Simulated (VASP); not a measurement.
Output of a VASP run:

**OSZICAR**
```
       N       E                     dE             d eps       ncg     rms          rms(c)
DAV:   1     0.243090878804E+03    0.24309E+03   -0.17911E+04 11880   0.402E+02
DAV:   2    -0.241555611738E+02   -0.26725E+03   -0.25308E+03 15046   0.116E+02
DAV:   3    -0.375178060680E+02   -0.13362E+02   -0.13093E+02 14936   0.233E+01
DAV:   4    -0.377927419892E+02   -0.27494E+00   -0.27395E+00 15184   0.302E+00
DAV:   5    -0.377984520502E+02   -0.57101E-02   -0.57093E-02 14296   0.464E-01    0.200E+01
DAV:   6    -0.371268902882E+02    0.67156E+00   -0.19730E-01 14376   0.183E+00    0.121E+01
DAV:   7    -0.370662206249E+02    0.60670E-01   -0.50257E-01 14064   0.142E+00    0.280E+00
DAV:   8    -0.370714877577E+02   -0.52671E-02   -0.38547E-02 14016   0.441E-01    0.612E-01
DAV:   9    -0.370708015185E+02    0.68624E-03   -0.49449E-03 14360   0.146E-01    0.243E-01
DAV:  10    -0.370710365784E+02   -0.23506E-03   -0.92514E-04 14800   0.622E-02    0.136E-01
DAV:  11    -0.370712634879E+02   -0.22691E-03   -0.15043E-04 13272   0.275E-02    0.588E-02
DAV:  12    -0.370713304715E+02   -0.66984E-04   -0.61372E-05 13944   0.177E-02    0.261E-02
DAV:  13    -0.370713358857E+02   -0.54142E-05   -0.46791E-06 15216   0.446E-03    0.690E-03
DAV:  14    -0.370713365411E+02   -0.65540E-06   -0.11767E-06 13424   0.255E-03    0.385E-03
DAV:  15    -0.370713365604E+02   -0.19262E-07   -0.83214E-08 13672   0.575E-04
   1 F= -.37071337E+02 E0= -.37071337E+02  d E =-.134279E-11
 imaginary and real dielectric function
```

OUTCAR:
```
------------------------ aborting loop because EDIFF is reached ----------------------------------------
  FORCE on cell =-STRESS in cart. coord.  units (eV):
  Direction    XX          YY          ZZ          XY          YZ          ZX
  --------------------------------------------------------------------------------------
  Total       -0.0131205     -0.0131205      0.1075655      0.0000000      0.0000000      0.0000000
  in kB       -0.1019180     -0.1019180      0.8355536      0.0000000      0.0000000      0.0000000
  external PRESSURE =       0.2105725 kB  Pullay stress =       0.0000000 kB
  volume of cell :      206.26
      direct lattice vectors                 reciprocal lattice vectors
     6.984226715  0.000000000  0.000000000     0.143179774  0.000000000  0.000000000
     0.000000000  6.984226715  0.000000000     0.000000000  0.143179774  0.000000000
     0.000000000  0.000000000  4.228367688     0.000000000  0.000000000  0.236497881
 POSITION                                       TOTAL-FORCE (eV/Angst)
 -----------------------------------------------------------------------------------
      0.00000      0.00000      0.00000         0.000000     -0.000000      0.000000
      3.49211      3.49211      0.00000         0.000000     -0.000000      0.000000
      0.00000      3.49211      0.88895         0.000000      0.000000     -0.000014
      3.49211      0.00000      3.33942         0.000000      0.000000      0.000014
      1.24783      2.24429      2.00497        -0.009604      0.009604     -0.000056
      4.73994      1.24783      2.22340        -0.009604     -0.009604      0.000056
      2.24429      5.73640      2.22340         0.009604      0.009604      0.000056
      5.73640      4.73994      2.00497         0.009604     -0.009604     -0.000056
 -----------------------------------------------------------------------------------
    total drift:                                0.000000      0.000000      0.000000
  FREE ENERGIE OF THE ION-ELECTRON SYSTEM (eV)
  ---------------------------------------------------
  free  energy   TOTEN  =       -37.0713365604 eV

  energy  without entropy=      -37.0713365604  energy(sigma->0) =      -37.07133656

 plasma frequency squared (from intraband transitions) (eV^2)
  --------------------------------------------------------------------------------------
       0.000       0.000       0.000
       0.000       0.000       0.000
       0.000       0.000       0.000

 plasma frequency squared (from interband transitions, int dw w eps(2)(w)) (eV^2)
  --------------------------------------------------------------------------------------
     335.417       0.000       0.000       0.000       0.000      -0.000
       0.000      -0.000     335.417       0.000       0.000       0.000
       0.000       0.000       0.000      -0.000     335.509       0.000
```
(Selected blocks of OUTCAR.)

**POSCAR**
```
BaS3
1
    6.9842267154     0.0000000000     0.0000000000
    0.0000000000     6.9842267154     0.0000000000
    0.0000000000     0.0000000000     4.2283676881
Ba S
2 6
Direct
  0.0000000000   0.0000000000   0.0000000000
  0.5000000000   0.5000000000   0.0000000000
  0.0000000000   0.5000000000   0.2102347411
  0.5000000000   0.0000000000   0.7897652589
  0.1786633894   0.3213366106   0.4741714938
  0.6786633894   0.1786633894   0.5258285062
  0.3213366106   0.8213366106   0.5258285062
  0.8213366106   0.6786633894   0.4741714938
```

Task: Write an INCAR and KPOINTS that could have produced this output.

Result: Several could match; the one computed here: the input of the run itself, PBE GGA, plane waves, VASP's PBE PAW potentials (set 64).

### KPOINTS
```
Automatic mesh
0
Gamma
6 6 10
0 0 0
```

INCAR:
```
# general
SYSTEM =BaS3
PREC   =Accurate
ENCUT  =400
LREAL  =.FALSE.
LASPH  =.TRUE.
NBANDS =99

# electronic loop
EDIFF  =1E-7
NELM   =100
ALGO   =Normal
LMAXMIX=4

# smearing
ISMEAR =0
SIGMA  =0.01

# functional
GGA    =PE

# output
LWAVE  =.FALSE.
LCHARG =.FALSE.
NEDOS  =1001

# other
LOPTICS=.TRUE.
CSHIFT =0.1
```

POTCAR, in this order: Ba_sv S (PBE.64 set). Program: vasp_std.

The compound is BaS3 in the sg113 structure. It was relaxed first.
